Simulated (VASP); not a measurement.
Method: PBE GGA, VASP's PBE PAW potentials (set 64) (plane waves; VASP).

VASP input:

**INCAR**
```
SYSTEM = Ga32As31Sb
PREC = Normal
ENCUT = 400
EDIFF = 1E-5
NELM = 100
ALGO = Fast
LREAL = Auto
LASPH = .TRUE.
ISMEAR = 0
SIGMA = 0.05
GGA = PE
LMAXMIX = 4
LWAVE = .FALSE.
LCHARG = .FALSE.
NELMIN = 4
ISYM = 0
NELECT = 258.0
IBRION = 2
ISIF = 2
NSW = 60
EDIFFG = -0.03
```

POSCAR:
```
Ga32As31Sb
1
   11.5222104216     0.0000000000     0.0000000000
    0.0000000000    11.5222104216    -0.0000000000
   -0.0000000000    -0.0000000000    11.5222104216
Ga As Sb
32 31 1
Direct
  0.5000000000   0.0000000000   0.0000000000
  0.7500000000   0.2500000000   0.0000000000
  0.7500000000   0.0000000000   0.2500000000
  0.0000000000   0.0000000000   0.0000000000
  0.2500000000   0.2500000000   0.0000000000
  0.5000000000   0.5000000000   0.0000000000
  0.7500000000   0.7500000000   0.0000000000
  0.2500000000   0.0000000000   0.2500000000
  0.4978500000   0.2461890000   0.2537800000
  0.7490360000   0.4989270000   0.2513410000
  0.5000000000   0.0000000000   0.5000000000
  0.7523860000   0.2483360000   0.5042320000
  0.7500000000   0.0000000000   0.7500000000
  0.0000000000   0.5000000000   0.0000000000
  0.2500000000   0.7500000000   0.0000000000
  0.0000000000   0.2500000000   0.2500000000
  0.2500000000   0.5000000000   0.2500000000
  0.5000000000   0.7500000000   0.2500000000
  0.0000000000   0.0000000000   0.5000000000
  0.2500000000   0.2500000000   0.5000000000
  0.4995300000   0.4975620000   0.5034130000
  0.7500000000   0.7500000000   0.5000000000
  0.2500000000   0.0000000000   0.7500000000
  0.5000000000   0.2500000000   0.7500000000
  0.7500000000   0.5000000000   0.7500000000
  0.0000000000   0.7500000000   0.2500000000
  0.0000000000   0.5000000000   0.5000000000
  0.2500000000   0.7500000000   0.5000000000
  0.0000000000   0.2500000000   0.7500000000
  0.2500000000   0.5000000000   0.7500000000
  0.5000000000   0.7500000000   0.7500000000
  0.0000000000   0.7500000000   0.7500000000
  0.6250000000   0.1250000000   0.1250000000
  0.8750000000   0.3750000000   0.1250000000
  0.8750000000   0.1250000000   0.3750000000
  0.1250000000   0.1250000000   0.1250000000
  0.3750000000   0.3750000000   0.1250000000
  0.6250000000   0.6250000000   0.1250000000
  0.8750000000   0.8750000000   0.1250000000
  0.3750000000   0.1250000000   0.3750000000
  0.8750000000   0.6250000000   0.3750000000
  0.6250000000   0.1250000000   0.6250000000
  0.8750000000   0.3750000000   0.6250000000
  0.8750000000   0.1250000000   0.8750000000
  0.1250000000   0.6250000000   0.1250000000
  0.3750000000   0.8750000000   0.1250000000
  0.1250000000   0.3750000000   0.3750000000
  0.3750000000   0.6250000000   0.3750000000
  0.6250000000   0.8750000000   0.3750000000
  0.1250000000   0.1250000000   0.6250000000
  0.3750000000   0.3750000000   0.6250000000
  0.6250000000   0.6250000000   0.6250000000
  0.8750000000   0.8750000000   0.6250000000
  0.3750000000   0.1250000000   0.8750000000
  0.6250000000   0.3750000000   0.8750000000
  0.8750000000   0.6250000000   0.8750000000
  0.1250000000   0.8750000000   0.3750000000
  0.1250000000   0.6250000000   0.6250000000
  0.3750000000   0.8750000000   0.6250000000
  0.1250000000   0.3750000000   0.8750000000
  0.3750000000   0.6250000000   0.8750000000
  0.6250000000   0.8750000000   0.8750000000
  0.1250000000   0.8750000000   0.8750000000
  0.6254130000   0.3791350000   0.3785160000
```

**KPOINTS**
```
Automatic mesh
0
Gamma
1 1 1
0 0 0
```

POTCAR, in this order: Ga As Sb (PBE.64 set). Program: vasp_gam.

What VASP printed:

**OSZICAR**
```
       N       E                     dE             d eps       ncg     rms          rms(c)
DAV:   1     0.156540479370E+04    0.15654E+04   -0.93080E+04   324   0.112E+03
DAV:   2    -0.639196808087E+02   -0.16293E+04   -0.15518E+04   414   0.201E+02
DAV:   3    -0.251937139452E+03   -0.18802E+03   -0.18321E+03   392   0.716E+01
DAV:   4    -0.258709196031E+03   -0.67721E+01   -0.66831E+01   368   0.136E+01
DAV:   5    -0.258879751666E+03   -0.17056E+00   -0.16952E+00   392   0.213E+00    0.214E+01
RMM:   6    -0.253178594832E+03    0.57012E+01   -0.80984E+00   324   0.394E+00    0.126E+01
RMM:   7    -0.252404072902E+03    0.77452E+00   -0.12004E+01   324   0.469E+00    0.288E+00
RMM:   8    -0.252319033116E+03    0.85040E-01   -0.21468E+00   324   0.251E+00    0.105E+00
RMM:   9    -0.252256329139E+03    0.62704E-01   -0.27244E-01   328   0.855E-01    0.275E-01
RMM:  10    -0.252267942316E+03   -0.11613E-01   -0.71312E-02   328   0.391E-01    0.365E-01
RMM:  11    -0.252261338001E+03    0.66043E-02   -0.27502E-02   324   0.264E-01    0.710E-02
RMM:  12    -0.252262311505E+03   -0.97350E-03   -0.71129E-03   328   0.124E-01    0.122E-01
RMM:  13    -0.252261686316E+03    0.62519E-03   -0.10410E-03   324   0.598E-02    0.492E-02
RMM:  14    -0.252261629644E+03    0.56672E-04   -0.78243E-04   325   0.386E-02    0.435E-03
RMM:  15    -0.252261639615E+03   -0.99716E-05   -0.11330E-04   323   0.178E-02    0.972E-03
RMM:  16    -0.252261639228E+03    0.38690E-06   -0.12544E-05   195   0.668E-03
   1 F= -.25226164E+03 E0= -.25226164E+03  d E =-.252262E+03
       N       E                     dE             d eps       ncg     rms          rms(c)
DAV:   1    -0.252518807351E+03   -0.25717E+00   -0.38358E+00   360   0.349E+00    0.114E+00
RMM:   2    -0.252536849042E+03   -0.18042E-01   -0.27409E-01   324   0.825E-01    0.355E-01
RMM:   3    -0.252539724655E+03   -0.28756E-02   -0.42873E-02   331   0.332E-01    0.156E-01
RMM:   4    -0.252540189827E+03   -0.46517E-03   -0.72568E-03   344   0.133E-01    0.103E-01
RMM:   5    -0.252540275303E+03   -0.85476E-04   -0.14044E-03   327   0.660E-02    0.200E-02
RMM:   6    -0.252540296482E+03   -0.21179E-04   -0.28102E-04   331   0.297E-02    0.153E-02
RMM:   7    -0.252540303893E+03   -0.74113E-05   -0.10390E-04   300   0.167E-02    0.554E-03
RMM:   8    -0.252540303159E+03    0.73432E-06   -0.18354E-05   205   0.791E-03
   2 F= -.25254030E+03 E0= -.25254030E+03  d E =-.278664E+00
       N       E                     dE             d eps       ncg     rms          rms(c)
DAV:   1    -0.252560936925E+03   -0.20633E-01   -0.58173E-01   352   0.133E+00    0.414E-01
RMM:   2    -0.252563460815E+03   -0.25239E-02   -0.39199E-02   324   0.311E-01    0.127E-01
RMM:   3    -0.252563908583E+03   -0.44777E-03   -0.65667E-03   331   0.125E-01    0.600E-02
RMM:   4    -0.252563983057E+03   -0.74474E-04   -0.11225E-03   341   0.506E-02    0.385E-02
RMM:   5    -0.252563997200E+03   -0.14143E-04   -0.22120E-04   321   0.255E-02    0.791E-03
RMM:   6    -0.252563999901E+03   -0.27009E-05   -0.41227E-05   243   0.114E-02
   3 F= -.25256400E+03 E0= -.25256400E+03  d E =-.302361E+00
       N       E                     dE             d eps       ncg     rms          rms(c)
DAV:   1    -0.252596554960E+03   -0.32558E-01   -0.94268E-01   344   0.177E+00    0.422E-01
RMM:   2    -0.252601629332E+03   -0.50744E-02   -0.62961E-02   324   0.432E-01    0.125E-01
RMM:   3    -0.252602544345E+03   -0.91501E-03   -0.99214E-03   330   0.174E-01    0.707E-02
RMM:   4    -0.252602571709E+03   -0.27364E-04   -0.13299E-03   328   0.688E-02    0.387E-02
RMM:   5    -0.252602592724E+03   -0.21015E-04   -0.36487E-04   326   0.350E-02    0.118E-02
RMM:   6    -0.252602599721E+03   -0.69966E-05   -0.88281E-05   279   0.160E-02
   4 F= -.25260260E+03 E0= -.25260260E+03  d E =-.385998E-01
       N       E                     dE             d eps       ncg     rms          rms(c)
DAV:   1    -0.252607111465E+03   -0.45187E-02   -0.34643E-01   344   0.107E+00    0.250E-01
RMM:   2    -0.252608987329E+03   -0.18759E-02   -0.23201E-02   324   0.262E-01    0.743E-02
RMM:   3    -0.252609331503E+03   -0.34417E-03   -0.37020E-03   330   0.106E-01    0.427E-02
RMM:   4    -0.252609343497E+03   -0.11995E-04   -0.50611E-04   330   0.420E-02    0.237E-02
RMM:   5    -0.252609350638E+03   -0.71413E-05   -0.13193E-04   311   0.211E-02    0.710E-03
RMM:   6    -0.252609352946E+03   -0.23077E-05   -0.30164E-05   219   0.979E-03
   5 F= -.25260935E+03 E0= -.25260935E+03  d E =-.453530E-01
       N       E                     dE             d eps       ncg     rms          rms(c)
DAV:   1    -0.252614933773E+03   -0.55831E-02   -0.13859E-01   344   0.700E-01    0.144E-01
RMM:   2    -0.252615647005E+03   -0.71323E-03   -0.99444E-03   325   0.180E-01    0.490E-02
RMM:   3    -0.252615796628E+03   -0.14962E-03   -0.17165E-03   344   0.739E-02    0.304E-02
RMM:   4    -0.252615790875E+03    0.57528E-05   -0.19482E-04   325   0.277E-02    0.131E-02
RMM:   5    -0.252615795057E+03   -0.41815E-05   -0.60857E-05   271   0.142E-02
   6 F= -.25261580E+03 E0= -.25261580E+03  d E =-.644211E-02
       N       E                     dE             d eps       ncg     rms          rms(c)
DAV:   1    -0.252617149430E+03   -0.13586E-02   -0.18386E-01   340   0.806E-01    0.167E-01
RMM:   2    -0.252618118563E+03   -0.96913E-03   -0.13370E-02   325   0.207E-01    0.568E-02
RMM:   3    -0.252618322490E+03   -0.20393E-03   -0.22979E-03   343   0.854E-02    0.356E-02
RMM:   4    -0.252618316152E+03    0.63385E-05   -0.26481E-04   325   0.321E-02    0.154E-02
RMM:   5    -0.252618322160E+03   -0.60078E-05   -0.83189E-05   310   0.166E-02
   7 F= -.25261832E+03 E0= -.25261832E+03  d E =-.896921E-02
       N       E                     dE             d eps       ncg     rms          rms(c)
DAV:   1    -0.252619723684E+03   -0.14075E-02   -0.95052E-02   352   0.574E-01    0.113E-01
RMM:   2    -0.252620246811E+03   -0.52313E-03   -0.65009E-03   325   0.146E-01    0.371E-02
RMM:   3    -0.252620346944E+03   -0.10013E-03   -0.10622E-03   340   0.592E-02    0.241E-02
RMM:   4    -0.252620343017E+03    0.39267E-05   -0.12888E-04   323   0.225E-02    0.104E-02
RMM:   5    -0.252620345953E+03   -0.29359E-05   -0.41738E-05   244   0.115E-02
   8 F= -.25262035E+03 E0= -.25262035E+03  d E =-.202379E-02
```

### OUTCAR
```
------------------------ aborting loop because EDIFF is reached ----------------------------------------
  FORCE on cell =-STRESS in cart. coord.  units (eV):
  Direction    XX          YY          ZZ          XY          YZ          ZX
  --------------------------------------------------------------------------------------
  Total       36.4213393     36.4001196     36.3460055      0.0075233     -0.0006457     -0.0037598
  in kB       38.1468857     38.1246606     38.0679827      0.0078797     -0.0006763     -0.0039379
  external PRESSURE =      38.1131763 kB  Pullay stress =       0.0000000 kB
  volume of cell :     1529.70
      direct lattice vectors                 reciprocal lattice vectors
    11.522210422  0.000000000  0.000000000     0.086788903  0.000000000  0.000000000
     0.000000000 11.522210422  0.000000000     0.000000000  0.086788903  0.000000000
     0.000000000  0.000000000 11.522210422     0.000000000  0.000000000  0.086788903
  FREE ENERGIE OF THE ION-ELECTRON SYSTEM (eV)
  ---------------------------------------------------
  free  energy   TOTEN  =      -252.6203459531 eV

  energy  without entropy=     -252.6203459531  energy(sigma->0) =     -252.62034595

 reached required accuracy - stopping structural energy minimisation
```
(Selected blocks of OUTCAR.)

File CONTCAR:
```
Ga32As31Sb
   1.00000000000000
    11.5222104216000005    0.0000000000000000    0.0000000000000000
     0.0000000000000000   11.5222104216000005    0.0000000000000000
     0.0000000000000000    0.0000000000000000   11.5222104216000005
  Ga              As              Sb
    32    31     1
Direct
     0.5000118426874290    0.9993781223759215    0.9995959307170239
     0.7496429832588057    0.2501784797928896    0.9996898476120883
     0.7497348995182431    0.9995131019519727    0.2501621149510482
     0.0000233465503764    0.9999647865482677    0.9999347434820551
     0.2496118185314940    0.2501263377469075    0.9996915819940805
     0.5001008297715952    0.4995061231808332    0.9998177601747675
     0.7500355250513334    0.7506572280223349    0.9994491787408125
     0.2490014256086103    0.9989704379854391    0.2496904369102210
     0.4938231295184970    0.2436005272739294    0.2448983528866539
     0.7557637210297654    0.5057676411326668    0.2443421140242039
     0.5003022741803238    0.9989941343981885    0.5000583622886917
     0.7569593305972321    0.2434577957819834    0.5073962642054339
     0.7501412807166250    0.9990075366953445    0.7510099372332142
     0.0006517119421175    0.5000583243395685    0.9994733795006381
     0.2499680156333984    0.7500244315193461    0.9999450872829149
     0.0005048647795658    0.2502163120449971    0.2502645788189733
     0.2497535990394673    0.4996825153265385    0.2501541294842685
     0.5001977941686672    0.7502996767174124    0.2504210655900999
     0.0007564168946931    0.9991031130902405    0.5000003575792259
     0.2488888357109421    0.2500903356508370    0.4999086275581648
     0.4931662183501219    0.5062569116847682    0.5076415981483328
     0.7498213580194815    0.7505652653045068    0.4997061487526734
     0.2499792797888072    0.9999288658248581    0.7500521935173640
     0.5002979101830490    0.2499313331428273    0.7510857287563781
     0.7498027948089214    0.4998888687683317    0.7509209049741364
     0.0007406298354261    0.7506851064333639    0.2499547379247734
     0.0007100202456299    0.4999135612663239    0.4996905043529339
     0.2493505938432377    0.7506573912836043    0.4998996102584390
     0.0010086815951224    0.2498753144773472    0.7512430746309274
     0.2488327045990646    0.5002922037011870    0.7512255170011793
     0.4999095274506180    0.7509182584096120    0.7511691679490943
     0.0000544143857780    0.7500856509759793    0.7500083802204391
     0.6251308953355642    0.1234870353744484    0.1236492598802147
     0.8764833620090684    0.3747190788605315    0.1235177799668271
     0.8768054631313337    0.1231751621740704    0.3748171420351292
     0.1249212203624735    0.1250412784798324    0.1249457009386722
     0.3736618174043381    0.3749807186482820    0.1238239815238529
     0.6247481756719513    0.6264739676845240    0.1234803354862632
     0.8750314816019723    0.8750615740163433    0.1250221473577743
     0.3727944676550207    0.1226720228769737    0.3756368042723513
     0.8766515237785024    0.6266253431875277    0.3751966695685734
     0.6247434214125975    0.1228838602627383    0.6271646993435321
     0.8773864142435115    0.3754539855712081    0.6274130765500568
     0.8749343058408876    0.1249692099208370    0.8751902978577346
     0.1251401128087263    0.6249613694867644    0.1250457313380319
     0.3750448107630386    0.8747990335769612    0.1250345977458161
     0.1249983620660730    0.3750898129377786    0.3748753262536416
     0.3734062993929456    0.6264606705779886    0.3749842880888637
     0.6250369390979049    0.8749461287626513    0.3749473168631297
     0.1248692562139960    0.1248202142852576    0.6251682823742367
     0.3726034796642972    0.3743883460765512    0.6275387434838460
     0.6252881447091598    0.6270433446504935    0.6271715881503591
     0.8750108975103627    0.8749106792538596    0.6250176285964310
     0.3749234929584880    0.1248672094016117    0.8751855232011686
     0.6249886463803237    0.3750015515033518    0.8751928496150959
     0.8751019629847918    0.6250875910430110    0.8750689412453434
     0.1249669722149196    0.8748680554019862    0.3750637591430476
     0.1249745256944829    0.6251158604481059    0.6250045590980551
     0.3749208527706234    0.8748756449626435    0.6251612060894767
     0.1250565726718379    0.3749856280809374    0.8754566553019192
     0.3750139375268928    0.6249292131449905    0.8752512709363858
     0.6249896989479505    0.8750354293316257    0.8753235585788213
     0.1250086089856517    0.8750155588143043    0.8749827942788337
     0.6250310998958721    0.3748087283534857    0.3764480673152602
```

The cell is charged, with a uniform compensating background. The supercell is sampled at Γ alone, which is coarse: total energies, pressure and levels can be off, energies of defects by several tenths of an eV.

The cell is a supercell with a defect, built from GaAs (zinc blende): Sb_As, charge -2. Sb has as many valence electrons as As, so the two extra electrons fill the bottom of the host's conduction band, not a level bound to the defect: this is no true charge state of Sb_As. The pressure also holds a spurious part from the charged cell and its background, so it is no measure of the strain that Sb causes. The run is not spin-polarised, so no state with unpaired spins was tried.
